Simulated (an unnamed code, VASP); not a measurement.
# Y2InPb2N (Y/InN/Pb) in two plane-wave programs

Aim: how closely do two programs agree when they are given the same cell, functional and k mesh? The structure shown is the end of the VASP relaxation below.

Method: plane waves, with VASP 6.6.1 beside it; single point at PBE, in the unnamed code.

### 1. Starting point

The cell holds 12 atoms: 4 Y, 2 N, 2 In and 4 Pb. Its edges and angles: a = 3.660 Å, b = 3.660 Å, c = 41.281 Å, α = 90.0°, β = 90.0°, γ = 120.0°. It derives from  (Y/InN/Pb). Vacuum lies along c.

Structure file:

```cif
data_structure
_symmetry_space_group_name_H-M 'P 1'
_symmetry_Int_Tables_number 1
_cell_length_a 3.6600
_cell_length_b 3.6600
_cell_length_c 41.2806
_cell_angle_alpha 90.000
_cell_angle_beta 90.000
_cell_angle_gamma 120.000
_cell_volume 478.89
loop_
_atom_site_label
_atom_site_type_symbol
_atom_site_fract_x
_atom_site_fract_y
_atom_site_fract_z
_atom_site_occupancy
Y1 Y 0.00000 0.00000 0.19713 1
Y2 Y 0.33333 0.66667 0.26386 1
Y3 Y 0.00000 0.00000 0.33229 1
Y4 Y 0.33333 0.66667 0.40217 1
N5 N 0.33333 0.66667 0.45443 1
N6 N 0.66667 0.33333 0.52531 1
In7 In 0.66667 0.33333 0.47224 1
In8 In 0.33333 0.66667 0.54374 1
Pb9 Pb 0.66667 0.33333 0.60819 1
Pb10 Pb 0.00000 0.00000 0.67534 1
Pb11 Pb 0.33333 0.66667 0.74404 1
Pb12 Pb 0.66667 0.33333 0.80887 1
```

### 2. VASP: relaxation, PBE

This run makes the geometry at which the two programs are then compared.

Lines of VASP's logs that name or quote its potential files are left out.

File INCAR:

```
SYSTEM = Y2InPb2N
PREC = Normal
ENCUT = 400
EDIFF = 1E-05
NELM = 120
ISMEAR = -1
SIGMA = 0.1
LREAL = .FALSE.
ALGO = Fast
GGA = PE
LORBIT = 11
LWAVE = .FALSE.
LCHARG = .FALSE.
KPAR = 4
IBRION = 2
NSW = 60
ISIF = 2
EDIFFG = -0.03
POTIM = 0.4
IDIPOL = 3
LDIPOL = .TRUE.
DIPOL = 0.5 0.5 0.502
```

File POSCAR:

```
Y2InPb2N
1.0
    3.6600000000      0.0000000000      0.0000000000
   -1.8300000000      3.1696529779      0.0000000000
    0.0000000000      0.0000000000     41.2806231409
Y N In Pb
4 2 2 4
Direct
    0.0000000000      0.0000000000      0.1937955242
    0.3333333300      0.6666666700      0.2624718131
    0.0000000000      0.0000000000      0.3311481019
    0.3333333300      0.6666666700      0.3998243908
    0.3333333300      0.6666666700      0.4642614026
    0.6666666700      0.3333333300      0.5332941562
    0.6666666700      0.3333333300      0.4812434600
    0.3333333300      0.6666666700      0.5502762135
    0.6666666700      0.3333333300      0.5994446673
    0.0000000000      0.0000000000      0.6683646035
    0.3333333300      0.6666666700      0.7372845397
    0.6666666700      0.3333333300      0.8062044758
```

File KPOINTS:

```
Automatic mesh
0
Gamma
8 8 1
0 0 0
```

PAW data sets: Y_sv, N, In and Pb (PBE family, release 64).

On the command line:

```
$ mpirun -np 4 vasp_std
```

Numbers of over 12 decimals in the logs are rounded to 6 here.

What it wrote:

```text
[banner, memory and clock lines left out]
running    4 mpi-ranks, on    1 nodes
 distrk:  each k-point on    1 cores,    4 groups
 distr:  one band on    1 cores,    1 groups

 POSCAR found type information on POSCAR Y N InPb
 POSCAR found :  4 types and      12 ions
 LDA part: xc-table for (Slater+PW92), standard interpolation
 POSCAR, INCAR and KPOINTS ok, starting setup
 FFT: planning ... GRIDC
 FFT: planning ... GRID_SOFT
 FFT: planning ... GRID
 WAVECAR not read
 entering main loop
       N       E                     dE             d eps       ncg     rms          rms(c)
DAV:   1     0.428477431527E+03    0.42848E+03   -0.29066E+04  1108   0.116E+03
DAV:   2     0.628117385330E+01   -0.42220E+03   -0.41207E+03  1075   0.286E+02
DAV:   3    -0.607207499162E+02   -0.67002E+02   -0.65816E+02  1416   0.775E+01
DAV:   4    -0.674456367520E+02   -0.67249E+01   -0.66518E+01  1512   0.241E+01
DAV:   5    -0.678321771219E+02   -0.38654E+00   -0.38478E+00  1400   0.513E+00    0.552E+01
RMM:   6    -0.107763405842E+03   -0.39931E+02   -0.10592E+02  1259   0.273E+01    0.270E+01
RMM:   7    -0.361442218249E+03   -0.25368E+03   -0.10672E+02  1397   0.374E+01    0.696E+01
RMM:   8    -0.183333133428E+03    0.17811E+03   -0.46705E+01  1323   0.163E+01    0.650E+01
RMM:   9    -0.189360634241E+03   -0.60275E+01   -0.25316E+01  1402   0.118E+01    0.618E+01
RMM:  10    -0.362940575512E+03   -0.17358E+03   -0.24622E+02  1520   0.478E+01    0.410E+01
[... 100 further cycles ...]
RMM: 111    -0.673268134411E+02   -0.51127E+01   -0.39282E-01  1675   0.962E-01    0.285E+01
RMM: 112    -0.602001092911E+02    0.71267E+01   -0.85528E-01  1706   0.118E+00    0.107E+01
RMM: 113    -0.603844869316E+02   -0.18438E+00   -0.37035E-01  1668   0.758E-01    0.949E+00
RMM: 114    -0.604123771004E+02   -0.27890E-01   -0.15869E-01  1650   0.543E-01    0.987E+00
RMM: 115    -0.604597308629E+02   -0.47354E-01   -0.70712E-02  1509   0.297E-01    0.947E+00
RMM: 116    -0.606633407264E+02   -0.20361E+00   -0.20697E-01  1675   0.762E-01    0.137E+01
RMM: 117    -0.611741729277E+02   -0.51083E+00   -0.42152E-01  1582   0.586E-01    0.110E+01
RMM: 118    -0.611981869866E+02   -0.24014E-01   -0.89582E-02  1425   0.285E-01    0.111E+01
RMM: 119    -0.608210742793E+02    0.37711E+00   -0.49912E-02  1646   0.426E-01    0.925E+00
RMM: 120    -0.608855792957E+02   -0.64505E-01   -0.18300E-01  1693   0.635E-01
|                                                                             |
|           W    W    AA    RRRRR   N    N  II  N    N   GGGG   !!!           |
|           W    W   A  A   R    R  NN   N  II  NN   N  G    G  !!!           |
|           W    W  A    A  R    R  N N  N  II  N N  N  G       !!!           |
|           W WW W  AAAAAA  RRRRR   N  N N  II  N  N N  G  GGG   !            |
|           WW  WW  A    A  R   R   N   NN  II  N   NN  G    G                |
|           W    W  A    A  R    R  N    N  II  N    N   GGGG   !!!           |
|                                                                             |
|     The electronic self-consistency was not achieved in the given           |
|     number of steps (NELM). The forces and other quantities evaluated       |
|     might not be reliable so examine the results carefully. If you find     |
|     spurious results, we suggest increasing NELM, if you were close to      |
|     convergence or switching to a different ALGO or adjusting the           |
|     density mixing parameters otherwise.                                    |
|                                                                             |

   1 F= -.60885579E+02 E0= -.60710837E+02  d E =-.608856E+02
[...]
2 F= -.59902663E+02 E0= -.59723416E+02  d E =0.982916E+00
[...]
3 F= -.60081957E+02 E0= -.59900317E+02  d E =0.803623E+00
 curvature:  -0.89 expect dE=-0.260E+00 dE for cont linesearch -0.233E-01
 ZBRENT: increasing intervall
 opt :   3.3246  next Energy=   -60.008424 (dE= 0.877E+00)
 bond charge predicted
       N       E                     dE             d eps       ncg     rms          rms(c)
DAV:   1    -0.596600472256E+02    0.42190E+00   -0.10378E+02   900   0.449E+01    0.748E+00
RMM:   2    -0.628670692257E+02   -0.32070E+01   -0.47647E+00  1091   0.768E+00    0.183E+01
RMM:   3    -0.744994950061E+02   -0.11632E+02   -0.31587E+00  1244   0.392E+00    0.361E+01
RMM:   4    -0.606758793983E+02    0.13824E+02   -0.14161E+00  1178   0.227E+00    0.944E+00
RMM:   5    -0.620707802466E+02   -0.13949E+01   -0.10224E+00  1191   0.190E+00    0.165E+01
RMM:   6    -0.640527251398E+02   -0.19819E+01   -0.47740E-01  1256   0.158E+00    0.205E+01
RMM:   7    -0.624902791047E+02    0.15624E+01   -0.29962E-01  1273   0.936E-01    0.162E+01
RMM:   8    -0.691885521269E+02   -0.66983E+01   -0.31048E-01  1281   0.794E-01    0.281E+01
RMM:   9    -0.617957584801E+02    0.73928E+01   -0.29802E-01  1326   0.845E-01    0.145E+01
RMM:  10    -0.616040234248E+02    0.19174E+00   -0.48901E-02  1364   0.375E-01    0.132E+01
RMM:  11    -0.601417423595E+02    0.14623E+01   -0.21702E-01  1283   0.621E-01    0.454E+00
RMM:  12    -0.601347800289E+02    0.69623E-02   -0.45276E-02  1333   0.334E-01    0.410E+00
RMM:  13    -0.600773292517E+02    0.57451E-01   -0.41627E-02  1331   0.225E-01    0.303E+00
RMM:  14    -0.600687855496E+02    0.85437E-02   -0.31788E-02  1382   0.194E-01    0.270E+00
[...]
RMM:  25    -0.600428875286E+02    0.87147E-03   -0.88353E-04  1202   0.520E-02    0.297E-01
RMM:  26    -0.600428672777E+02    0.20251E-04   -0.55198E-04   975   0.320E-02    0.256E-01
RMM:  27    -0.600428708156E+02   -0.35379E-05   -0.30094E-04   794   0.201E-02    0.231E-01
RMM:  28    -0.600428776274E+02   -0.68118E-05   -0.18362E-04   694   0.135E-02    0.220E-01
RMM:  29    -0.600428145514E+02    0.63076E-04   -0.22105E-04   857   0.212E-02    0.133E-01
RMM:  30    -0.600427736642E+02    0.40887E-04   -0.20821E-04   885   0.207E-02    0.142E-01
RMM:  31    -0.600427092131E+02    0.64451E-04   -0.21268E-04   823   0.194E-02    0.100E-01
RMM:  32    -0.600426907531E+02    0.18460E-04   -0.10926E-04   721   0.122E-02    0.852E-02
WARNING in EDDRMM: call to ZHEGV failed, returncode =   6  3     38
RMM:  33    -0.600426630333E+02    0.27720E-04   -0.95964E-05   768   0.144E-02    0.341E-02
RMM:  34    -0.600426632729E+02   -0.23961E-06   -0.60889E-05   668   0.109E-02
   4 F= -.60042663E+02 E0= -.59854306E+02  d E =0.842916E+00
 curvature:   2.80 expect dE= 0.726E+00 dE for cont linesearch  0.138E+00
 ZBRENT: bracketing found
 ZBRENT: interpolating
 opt :   2.4290  next Energy=   -60.127947 (dE= 0.758E+00)
 bond charge predicted
       N       E                     dE             d eps       ncg     rms          rms(c)
DAV:   1    -0.600131019676E+02    0.29561E-01   -0.35205E+01   900   0.260E+01    0.465E+00
RMM:   2    -0.605682074994E+02   -0.55511E+00   -0.12257E+00  1103   0.439E+00    0.824E+00
RMM:   3    -0.657523220645E+02   -0.51841E+01   -0.22809E+00  1205   0.227E+00    0.190E+01
[... the rest is left out ...]
```

From OUTCAR (step 2):

```text
ion  position               nearest neighbor table
   1  0.000  0.000  0.194-   2 3.54   2 3.54   2 3.54
   2  0.333  0.667  0.262-   3 3.54   1 3.54   3 3.54   3 3.54   1 3.54   1 3.54
   3  0.000  0.000  0.331-   2 3.54   4 3.54   2 3.54   2 3.54   4 3.54   4 3.54
   4  0.333  0.667  0.400-   5 2.66   3 3.54   3 3.54   3 3.54   7 3.97   7 3.97   7 3.97
   5  0.333  0.667  0.464-   7 2.23   7 2.23   7 2.23   4 2.66
   6  0.667  0.333  0.533-   7 2.15   8 2.23   8 2.23   8 2.23   9 2.73
   7  0.667  0.333  0.481-   6 2.15   5 2.23   5 2.23   5 2.23   8 3.55   8 3.55   8 3.55   4 3.97
                             4 3.97   4 3.97
   8  0.333  0.667  0.550-   6 2.23   6 2.23   6 2.23   9 2.93   9 2.93   9 2.93   7 3.55   7 3.55
                             7 3.55
   9  0.667  0.333  0.599-   6 2.73   8 2.93   8 2.93   8 2.93  10 3.54  10 3.54  10 3.54
  10  0.000  0.000  0.668-  11 3.54   9 3.54  11 3.54   9 3.54  11 3.54   9 3.54
  11  0.333  0.667  0.737-  12 3.54  12 3.54  10 3.54  10 3.54  10 3.54  12 3.54
  12  0.667  0.333  0.806-  11 3.54  11 3.54  11 3.54

  LATTYP: Found a hexagonal cell.
 ALAT       =     3.6600000000
 C/A-ratio  =    11.2788587817

 Subroutine GETGRP returns: Found  6 space group operations
 (whereof  6 operations were pure point group operations)

The static configuration has the point symmetry C_3v.

 Found     10 irreducible k-points:

   k-points           NKPTS =     10   k-points in BZ     NKDIM =     10   number of bands    NBANDS=     45

   dimension x,y,z NGX =    18 NGY =   18 NGZ =  210
   dimension x,y,z NGXF=    36 NGYF=   36 NGZF=  420

   ENCUT  =  400.0 eV  29.40 Ry    5.42 a.u.   5.97  5.97 67.32*2*pi/ulx,y,z

   NELECT =      76.0000    total number of electrons

 k-points in reciprocal lattice and weights: Automatic mesh
   0.00000000  0.00000000  0.00000000       0.016
   0.12500000  0.00000000  0.00000000       0.094
   0.25000000  0.00000000  0.00000000       0.094
   0.37500000  0.00000000  0.00000000       0.094
   0.50000000  0.00000000  0.00000000       0.047
   0.12500000  0.12500000  0.00000000       0.094
   0.25000000  0.12500000  0.00000000       0.188
   0.37500000  0.12500000  0.00000000       0.188
   0.25000000  0.25000000  0.00000000       0.094
   0.37500000  0.25000000  0.00000000       0.094

 dipolmoment           0.000000      0.000000      0.020284 electrons x Angstroem

 average (electrostatic) potential at core
       1 -39.5219       2 -38.9186       3 -39.1369       4 -38.8871       5 -67.0256
       6 -67.0450       7 -40.9942       8 -40.9514       9 -46.1042      10 -46.1199
      11 -46.0294      12 -46.0938

 E-fermi :   1.6934

 k-point     1 :       0.0000    0.0000    0.0000
  band No.  band energies     occupation
    ...
     31      -0.4112      2.00000
     32       0.0530      2.00000
     33       0.0536      2.00000
     34       0.4218      1.99999
     35       1.4100      1.88896
     36       1.8457      0.35817
     37       1.9743      0.11369
     38       2.6858      0.00010
     39       3.1866      0.00000
     40       3.2139      0.00000
    ...

 k-point     2 :       0.1250    0.0000    0.0000
  band No.  band energies     occupation
    ...
     30      -0.6598      2.00000
     31      -0.3175      2.00000
     32      -0.0847      2.00000
     33      -0.0310      2.00000
     34       0.5791      1.99997
     35       1.8704      0.29102
     36       1.8911      0.24332
     37       2.1921      0.01356
     38       2.4322      0.00124
     39       2.8229      0.00002
    ...

 k-point     3 :       0.2500    0.0000    0.0000
  band No.  band energies     occupation
    ...
     33       0.5560      1.99998
     34       0.6877      1.99991
     35       1.0714      1.99603
     36       1.6550      1.18993
     37       1.7646      0.65836
     38       1.8335      0.39522
     39       2.1033      0.03264
     40       2.2066      0.01174
     41       2.3956      0.00178
     42       2.5746      0.00030
    ...

  Total       -2.8982198     -2.8982198     -0.0180580      0.0000000      0.0000000      0.0000000
  in kB       -9.6962288     -9.6962288     -0.0604146      0.0000000      0.0000000      0.0000000
  external PRESSURE =      -6.4842907 kB  Pullay stress =       0.0000000 kB

  energy-cutoff  :      400.00
  volume of cell :      478.89
      direct lattice vectors                 reciprocal lattice vectors
     3.660000000  0.000000000  0.000000000     0.273224044  0.157745975  0.000000000
    -1.830000000  3.169652978  0.000000000     0.000000000  0.315491950  0.000000000
     0.000000000  0.000000000 41.280623141     0.000000000  0.000000000  0.024224441

 POSITION                                       TOTAL-FORCE (eV/Angst)
 -----------------------------------------------------------------------------------
      0.00000      0.00000      8.13781         0.000000     -0.000000     -0.025401
     -0.00000      2.11310     10.89247         0.000000     -0.000000     -0.012044
      0.00000      0.00000     13.71723         0.000000     -0.000000     -0.008396
     -0.00000      2.11310     16.60164        -0.000000     -0.000000      0.012318
     -0.00000      2.11310     18.75925        -0.000000      0.000000      0.012483
      1.83000      1.05655     21.68508         0.000000     -0.000000     -0.014198
      1.83000      1.05655     19.49433        -0.000000     -0.000000     -0.028791
     -0.00000      2.11310     22.44586         0.000000     -0.000000      0.011453
      1.83000      1.05655     25.10635        -0.000000      0.000000      0.014033
      0.00000      0.00000     27.87862         0.000000     -0.000000      0.020615
     -0.00000      2.11310     30.71451         0.000000     -0.000000     -0.003917
      1.83000      1.05655     33.39050         0.000000     -0.000000      0.021845
 -----------------------------------------------------------------------------------
    total drift:                                0.000045      0.000026      0.007675

  FREE ENERGIE OF THE ION-ELECTRON SYSTEM (eV)
  ---------------------------------------------------
  free  energy   TOTEN  =       -60.7932927296 eV

  energy  without entropy=      -60.4383564969  energy(sigma->0) =      -60.61582461

 reached required accuracy - stopping structural energy minimisation

 vacuum level on the upper side and lower side of the slab         5.150         4.828

 total charge
# of ion       s       p       d       f       tot
--------------------------------------------------
    1        2.293   6.139   0.903   0.005   9.340
    2        2.277   6.242   0.925   0.007   9.452
    3        2.283   6.217   0.912   0.006   9.418
    4        2.272   6.296   1.048   0.044   9.661
    5        1.282   2.320   0.000   0.000   3.602
    6        1.285   2.268   0.000   0.000   3.553
    7        1.103   1.410   0.375   0.000   2.888
    8        1.145   1.244   0.280   0.000   2.670
    9        1.736   1.286   0.066   0.000   3.087
   10        1.740   1.264   0.060   0.000   3.064
   11        1.736   1.300   0.063   0.000   3.098
   12        1.729   1.233   0.047   0.000   3.009
--------------------------------------------------
tot         20.881  37.218   4.679   0.063  62.841

[... 3 further parts left out ...]
```

CONTCAR:

```
Y2InPb2N
   1.00000000000000
     3.6600000000000001    0.0000000000000000    0.0000000000000000
    -1.8300000000000001    3.1696529778999998    0.0000000000000000
     0.0000000000000000    0.0000000000000000   41.2806231408999977
  Y               N               In              Pb
     4     2     2     4
Direct
     0.0000000000000000    0.0000000000000000    0.1971339695157845
     0.3333333300000021    0.6666666699999979    0.2638640129967394
     0.0000000000000000    0.0000000000000000    0.3322921842199073
     0.3333333300000021    0.6666666699999979    0.4021653644238979
     0.3333333300000021    0.6666666699999979    0.4544323730643804
     0.6666666699999979    0.3333333300000021    0.5253088112471890
     0.6666666699999979    0.3333333300000021    0.4722391881698723
     0.3333333300000021    0.6666666699999979    0.5437383588851641
     0.6666666699999979    0.3333333300000021    0.6081872402329064
     0.0000000000000000    0.0000000000000000    0.6753439417328000
     0.3333333300000021    0.6666666699999979    0.7440417544664684
     0.6666666699999979    0.3333333300000021    0.8088661496448895
```

The data sets In and Pb keep the semicore shell frozen, which is cheaper and a little less accurate.

(Continued in part 2 of 2.)

[Lines on the potential files, build, host, timing and source positions are cut from VASP's logs without a mark.]

[Logs are printed without paths, hosts, clocks, repeated set-up lines and the standing remarks that a program may print on its own settings, such as how far it seeks lower states.]

[Hosts, paths, dates, database ids (printed as entryN), source tags and the programs' standing remarks are cut or masked in the printed files.]
